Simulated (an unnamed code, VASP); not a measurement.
# P5S (phosphorene, 2 layers, S on P sites): VASP beside the unnamed code, part 3 of 3

Aim: how closely do two programs agree when they are given the same cell, functional and k mesh? The cell is taken from a series of runs on this material, whose earlier steps may have relaxed, scaled, displaced or heated it; both programs get it as it stands.

VASP 6.6.1 and the unnamed code.

So far: The structure; the unnamed code: single point, revPBE with D4; VASP: single point, revPBE with D4; Side by side; the unnamed code: single point, LDA.

## Step 6: VASP: single point, LDA

Level of this step: LDA; plane waves and PAW (P, S) (VASP).

The same cell, functional (in two slightly different forms), mesh and smearing now go to VASP, with its own data sets.

INCAR reads:

```
SYSTEM = P5S
PREC = Accurate
ENCUT = 400
EDIFF = 1E-06
NELM = 120
ISMEAR = 0
SIGMA = 0.05
LREAL = .FALSE.
ALGO = Normal
GGA = PW92
NBANDS = 86
LORBIT = 11
LWAVE = .FALSE.
LCHARG = .FALSE.
ISIF = 2
LASPH = .TRUE.
GGA_COMPAT = .FALSE.
EFERMI = MIDGAP
KPAR = 2
```

POSCAR reads:

```
P5S
1.0
   10.1408000000      0.0000000000      0.0000000000
    0.0000000000      8.9270000000      0.0000000000
    0.0000000000      0.0000000000     19.5840000000
P S
20 4
Direct
    0.9933600000      0.0273700000      0.4267600000
    0.9883100000      0.9377500000      0.3211000000
    0.1486300000      0.2022100000      0.4188700000
    0.0191100000      0.5488200000      0.4273900000
    0.0015200000      0.4633100000      0.3179300000
    0.1555900000      0.7467000000      0.4334200000
    0.1663200000      0.7857000000      0.3211700000
    0.3126200000      0.0394600000      0.4196800000
    0.3204600000      0.9669600000      0.3121300000
    0.4866200000      0.1807100000      0.4351900000
    0.4946400000      0.3201000000      0.3411700000
    0.3433800000      0.6538700000      0.4793200000
    0.5139200000      0.7622200000      0.4268600000
    0.4828600000      0.7914600000      0.3178300000
    0.6174000000      0.9794000000      0.4423500000
    0.6574800000      0.9489500000      0.3305000000
    0.8388100000      0.2947300000      0.3164800000
    0.6749900000      0.4571900000      0.3392000000
    0.8457900000      0.6967600000      0.4325700000
    0.8196800000      0.7758900000      0.3248200000
    0.1346400000      0.2762900000      0.3147700000
    0.3576500000      0.4749000000      0.3785600000
    0.8376400000      0.1883700000      0.4154100000
    0.7172000000      0.5068700000      0.4425500000
```

KPOINTS reads:

```
Automatic mesh
0
Gamma
1 2 1
0 0 0
```

Potentials, in the order of the species: P and S (LDA family, release 64).

On the command line:

```bash
$ mpirun -np 8 vasp_std
```

Numbers of over 12 decimals in the logs are rounded to 6 here.

What it wrote:

```text
[banner, memory and clock lines left out]
running    8 mpi-ranks, on    1 nodes
[...]
[... a notice as in an earlier step ...]

 [... a notice as in an earlier step ...]

 [... a notice as in an earlier step ...]

 LDA part: xc-table for (Slater(with rela. corr.)+PW92), standard interpolation
 [... a notice as in an earlier step ...]

 POSCAR, INCAR and KPOINTS ok, starting setup
[...]
entering main loop
       N       E                     dE             d eps       ncg     rms          rms(c)
DAV:   1     0.842919817597E+03    0.84292E+03   -0.34559E+04   352   0.828E+02
DAV:   2     0.700852018274E+01   -0.83591E+03   -0.79758E+03   528   0.185E+02
DAV:   3    -0.131673841547E+03   -0.13868E+03   -0.13707E+03   424   0.788E+01
DAV:   4    -0.136880347893E+03   -0.52065E+01   -0.51562E+01   456   0.186E+01
[...]
DAV:  26    -0.135092880591E+03   -0.21291E-05   -0.50821E-08   320   0.408E-04    0.199E-04
DAV:  27    -0.135092881642E+03   -0.10505E-05   -0.21711E-08   248   0.269E-04    0.118E-04
DAV:  28    -0.135092882017E+03   -0.37583E-06   -0.38185E-09   248   0.176E-04
   1 F= -.13509288E+03 E0= -.13509288E+03  d E =-.222772E-33
```

Parts of OUTCAR (step 6):

```text
  Total       -2.6349635     -7.6888438     -7.1542745     -0.1023547     -1.1678989      0.0430879
  in kB       -2.3812557     -6.9485225     -6.4654242     -0.0924995     -1.0554476      0.0389392
  external PRESSURE =      -5.2650675 kB  Pullay stress =       0.0000000 kB

 POSITION                                       TOTAL-FORCE (eV/Angst)
 -----------------------------------------------------------------------------------
     10.07347      0.24433      8.35767        -0.031490      0.348954     -0.327613
     10.02225      8.37129      6.28842         0.005381     -0.124547      0.204444
      1.50723      1.80513      8.20315        -0.109428     -0.221401     -0.287455
      0.19379      4.89932      8.37001        -0.090181      0.097030     -0.079642
      0.01541      4.13597      6.22634         0.049309     -0.163459      0.136863
      1.57781      6.66579      8.48810         0.714735     -0.542945     -0.124873
      1.68662      7.01394      6.28979        -0.092690      0.291477      0.246190
      3.17022      0.35226      8.21901         0.109212      0.296124     -0.214345
      3.24972      8.63205      6.11275        -0.020660     -0.128354      0.213569
      4.93472      1.61320      8.52276        -0.270171     -0.065633      0.328960
      5.01605      2.85753      6.68147         0.236028      0.248509      0.425821
      3.48215      5.83710      9.38700        -0.072292     -0.154626     -1.567659
      5.21156      6.80434      8.35963        -0.446809      0.038804     -0.264675
      4.89659      7.06536      6.22438        -0.028408      0.163347      0.081845
[...]
-----------------------------------------------------------------------------------
    total drift:                                0.000168      0.000013     -0.000747

  FREE ENERGIE OF THE ION-ELECTRON SYSTEM (eV)
  ---------------------------------------------------
  free  energy   TOTEN  =      -135.0928820173 eV

  energy  without entropy=     -135.0928820173  energy(sigma->0) =     -135.09288202

[... 2 parts as in an earlier step ...]

[... 1 further part left out ...]
[key lines of the parts left out:]
E-fermi :  -2.1284
```

## Step 7: Comparison

What differs besides the data sets and the points named for the pairs above, as far as they apply: VASP's log shows a relativistic correction to its local exchange, the unnamed code's none. Total energies have different zeros and are not compared.

The two programs side by side:

| quantity | unnamed code | VASP | difference |
| --- | --- | --- | --- |
| gap on the k mesh (eV) | 0.848 | 0.860 | -0.011 |

Forces on 9 of the 24 atoms, those with the largest forces and the largest differences (eV/Å; atoms numbered as in POSCAR):

| atom | unnamed code x, y, z | VASP x, y, z |
| --- | --- | --- |
| P1 | -0.005, 0.296, -0.280 | -0.031, 0.349, -0.328 |
| P6 | 0.707, -0.513, -0.096 | 0.715, -0.543, -0.125 |
| P11 | 0.259, 0.205, 0.369 | 0.236, 0.249, 0.426 |
| P12 | -0.077, -0.170, -1.528 | -0.072, -0.155, -1.568 |
| P13 | -0.434, 0.019, -0.241 | -0.447, 0.039, -0.265 |
| P16 | -0.127, -0.192, 0.497 | -0.139, -0.229, 0.528 |
| P18 | 0.003, -0.156, 0.185 | 0.013, -0.177, 0.257 |
| S22 | -0.261, 0.391, 0.362 | -0.217, 0.350, 0.346 |
| S24 | -0.077, 0.047, 0.057 | -0.057, 0.071, -0.025 |

The forces differ by 35 meV/Å r.m.s., which is 12.0 % of the r.m.s. force of 0.294 eV/Å (both taken over all components). A gap on the mesh is an upper bound, since the band edges may lie between its points. Where the cell holds vacuum, a pressure given here is an average over it and none of the material.

## Step 8: unnamed code: single point, PBE with D4

A single point takes one fixed geometry, so differences don't come from the geometry; what else differs is listed under the comparison.

The cell is taken from a series of runs on this material, whose earlier steps may have relaxed, scaled, displaced or heated it; both programs get it as it stands.

input.yaml reads:

```yaml
crystal:
  lattice:
    - [10.1408, 0.0, 0.0]
    - [0.0, 8.927, 0.0]
    - [0.0, 0.0, 19.584]
  atoms:
    - { symbol: P, position: [0.99336, 0.02737, 0.42676] }
    - { symbol: P, position: [0.98831, 0.93775, 0.3211] }
    - { symbol: P, position: [0.14863, 0.20221, 0.41887] }
    - { symbol: S, position: [0.13464, 0.27629, 0.31477] }
    - { symbol: P, position: [0.01911, 0.54882, 0.42739] }
    - { symbol: P, position: [0.00152, 0.46331, 0.31793] }
    - { symbol: P, position: [0.15559, 0.7467, 0.43342] }
    - { symbol: P, position: [0.16632, 0.7857, 0.32117] }
    - { symbol: P, position: [0.31262, 0.03946, 0.41968] }
    - { symbol: P, position: [0.32046, 0.96696, 0.31213] }
    - { symbol: P, position: [0.48662, 0.18071, 0.43519] }
    - { symbol: P, position: [0.49464, 0.3201, 0.34117] }
    - { symbol: P, position: [0.34338, 0.65387, 0.47932] }
    - { symbol: S, position: [0.35765, 0.4749, 0.37856] }
    - { symbol: P, position: [0.51392, 0.76222, 0.42686] }
    - { symbol: P, position: [0.48286, 0.79146, 0.31783] }
    - { symbol: P, position: [0.6174, 0.9794, 0.44235] }
    - { symbol: P, position: [0.65748, 0.94895, 0.3305] }
    - { symbol: S, position: [0.83764, 0.18837, 0.41541] }
    - { symbol: P, position: [0.83881, 0.29473, 0.31648] }
    - { symbol: S, position: [0.7172, 0.50687, 0.44255] }
    - { symbol: P, position: [0.67499, 0.45719, 0.3392] }
    - { symbol: P, position: [0.84579, 0.69676, 0.43257] }
    - { symbol: P, position: [0.81968, 0.77589, 0.32482] }
kpoints:
  mp_grid: { grid: [1, 2, 1] }
hamiltonian:
  xc: pbe
  dispersion: d4
scf:
  occupations: { method: gaussian, width: 0.05 }
output:
  forces: true
```

On the command line:

```bash
$ dft run input.yaml --threads 4 --pin off --max-ram 8192MiB --backend cpu --events-out ev --progress --plain --runs-dir out
```

What it wrote:

```text
[...]
Crystal: 24 atoms, lattice volume = 1772.879 Å³
Basis set: ecut = 420 eV, 34597 PW (Γ), exchange–correlation on 144×120×270 points (8 copies of the dense FFT grid, shifted against one another)
Bands: 86, of which v1, the nominal top of the filled ones, is band 62 counted from 1 (61 counted from 0)
Symmetry: 1 space group operations
[...]
k-points: 2
[...]
atom   5  P     -0.01504339    -0.05795184     0.07789953
  atom   6  P      0.04438921     0.04087896    -0.03290423
  atom   7  P      0.67680902    -0.44437985     0.01177554
  atom   8  P     -0.07811182     0.13805761     0.05698414
[...]
atom  21  S     -0.17584316    -0.03341475     0.32337759
  atom  22  P      0.00028767    -0.06535270    -0.00044275
  atom  23  P     -0.00919064    -0.18867212     0.02197753
  atom  24  P      0.05010241    -0.00036266    -0.01159852
  max |Σ_I F_I| component: 1.50e-4 eV/Å
[key lines of the parts left out:]
SCF converged after 10 iterations
Free energy (F): -18725.384219 eV
Fermi energy:    -1.665814 eV
```

The job ended after 6.2 s (4 threads of Arm Neoverse V1, shared host; peak memory 2 GiB).

## Step 9: VASP: single point, PBE with D4

The same cell, functional, mesh and smearing now go to VASP, with its own data sets.

Changes to INCAR since step 6:

```diff
@@ -9,3 +9,4 @@
 ALGO = Normal
-GGA = PW92
+GGA = PE
+IVDW = 13
 NBANDS = 86
```

POSCAR is that of step 6.

KPOINTS is that of step 6.

Potentials, in the order of the species: P and S (PBE family, release 64).

On the command line:

```bash
$ mpirun -np 8 vasp_std
```

What it wrote:

```text
[banner, memory and clock lines left out]
running    8 mpi-ranks, on    1 nodes
[...]
[... a notice as in an earlier step ...]

 [... a notice as in an earlier step ...]

 LDA part: xc-table for (Slater+PW92), standard interpolation
 [... a notice as in an earlier step ...]

 POSCAR, INCAR and KPOINTS ok, starting setup
[...]
entering main loop
       N       E                     dE             d eps       ncg     rms          rms(c)
DAV:   1     0.853272080809E+03    0.85327E+03   -0.34515E+04   352   0.828E+02
DAV:   2     0.197243406140E+02   -0.83355E+03   -0.79703E+03   536   0.183E+02
DAV:   3    -0.117788559210E+03   -0.13751E+03   -0.13602E+03   432   0.780E+01
DAV:   4    -0.122650646031E+03   -0.48621E+01   -0.48191E+01   448   0.179E+01
[...]
DAV:  25    -0.121402227284E+03   -0.10688E-04   -0.40912E-07   320   0.806E-04    0.547E-04
DAV:  26    -0.121402230052E+03   -0.27683E-05   -0.10368E-07   320   0.465E-04    0.188E-04
DAV:  27    -0.121402230747E+03   -0.69452E-06   -0.31274E-08   264   0.304E-04
   1 F= -.12772027E+03 E0= -.12772027E+03  d E =-.157473E-37
```

Parts of OUTCAR (step 9):

```text
  Edisp (eV):   -6.31804

  Total       4.19891    -1.67439    -2.76686    -0.17919    -1.24633    -0.03004
  in kB       3.79461    -1.51317    -2.50045    -0.16194    -1.12632    -0.02714
  external pressure =       -0.07 kB  Pullay stress =        0.00 kB

 POSITION                                       TOTAL-FORCE (eV/Angst)
 -----------------------------------------------------------------------------------
     10.07347      0.24433      8.35767        -0.052593      0.254422     -0.145664
     10.02225      8.37129      6.28842         0.000831     -0.056696      0.012973
      1.50723      1.80513      8.20315        -0.079815     -0.119245     -0.092494
      0.19379      4.89932      8.37001        -0.028147     -0.028631      0.049761
      0.01541      4.13597      6.22634         0.061635     -0.014332     -0.001549
      1.57781      6.66579      8.48810         0.683655     -0.474017     -0.017608
      1.68662      7.01394      6.28979        -0.081544      0.172129      0.095269
      3.17022      0.35226      8.21901         0.088096      0.221815     -0.078727
      3.24972      8.63205      6.11275         0.003795     -0.028102      0.018149
      4.93472      1.61320      8.52276        -0.240172      0.040109      0.523637
      5.01605      2.85753      6.68147         0.236535      0.125373      0.225486
      3.48215      5.83710      9.38700        -0.038868     -0.242680     -1.373721
      5.21156      6.80434      8.35963        -0.415761     -0.000054     -0.164534
      4.89659      7.06536      6.22438        -0.029841      0.047962     -0.114917
[...]
-----------------------------------------------------------------------------------
    total drift:                                0.000192      0.000030     -0.000765

  FREE ENERGIE OF THE ION-ELECTRON SYSTEM (eV)
  ---------------------------------------------------
  free  energy   TOTEN  =      -127.7202684769 eV

  energy  without entropy=     -127.7202684769  energy(sigma->0) =     -127.72026848

[... 2 parts as in an earlier step ...]

[... 1 further part left out ...]
[key lines of the parts left out:]
E-fermi :  -1.9397
```

## Step 10: Differences

Both answers:

| quantity | unnamed code | VASP | difference |
| --- | --- | --- | --- |
| gap on the k mesh (eV) | 0.900 | 0.914 | -0.014 |

Forces on 10 of the 24 atoms, those with the largest forces and the largest differences (eV/Å; atoms numbered as in POSCAR):

| atom | unnamed code x, y, z | VASP x, y, z |
| --- | --- | --- |
| P1 | -0.026, 0.203, -0.097 | -0.053, 0.254, -0.146 |
| P6 | 0.677, -0.444, 0.012 | 0.684, -0.474, -0.018 |
| P10 | -0.230, 0.063, 0.556 | -0.240, 0.040, 0.524 |
| P12 | -0.043, -0.257, -1.329 | -0.039, -0.243, -1.374 |
| P13 | -0.406, -0.016, -0.141 | -0.416, 0.000, -0.165 |
| P15 | 0.412, -0.017, 0.098 | 0.379, -0.025, 0.051 |
| P16 | -0.114, -0.063, 0.324 | -0.126, -0.098, 0.356 |
| S21 | 0.173, 0.142, -0.115 | 0.144, 0.163, -0.049 |
| S22 | -0.372, 0.488, 0.365 | -0.331, 0.451, 0.354 |
| S24 | -0.176, -0.033, 0.323 | -0.157, -0.010, 0.242 |

The forces differ by 35 meV/Å r.m.s., which is 13.8 % of the r.m.s. force of 0.250 eV/Å (both taken over all components). A gap on the mesh is an upper bound, since the band edges may lie between its points. Where the cell holds vacuum, a pressure given here is an average over it and none of the material.

## Step 11: What came out

```
r.m.s. force difference (single point, revPBE with D4) : 18 % of the r.m.s. force
r.m.s. force difference (single point, LDA)            : 12 % of the r.m.s. force
r.m.s. force difference (single point, PBE with D4)    : 14 % of the r.m.s. force
```

In words: The r.m.s. force difference is 18 % of the r.m.s. force (single point, revPBE with D4), beyond the 3 % picked in this series as the mark of a large difference. What causes the difference of the single point, revPBE with D4 pair stays open here. What causes the difference of the single point, LDA pair stays open here. What causes the difference of the single point, PBE with D4 pair stays open here. 5 further pairs of this series are not shown here. Such differences can come from data sets, numerical settings and the points named under the comparisons, not from the functional's error against experiment.

[Lines on the potential files, build, host, timing and source positions are cut from VASP's logs without a mark.]

[Logs are printed without paths, hosts, clocks, repeated set-up lines and the standing remarks that a program may print on its own settings, such as how far it seeks lower states.]

[Hosts, paths, dates, database ids (printed as entryN), source tags and the programs' standing remarks are cut or masked in the printed files.]

[VASP runs that did not converge can be left out without a line of their own.]
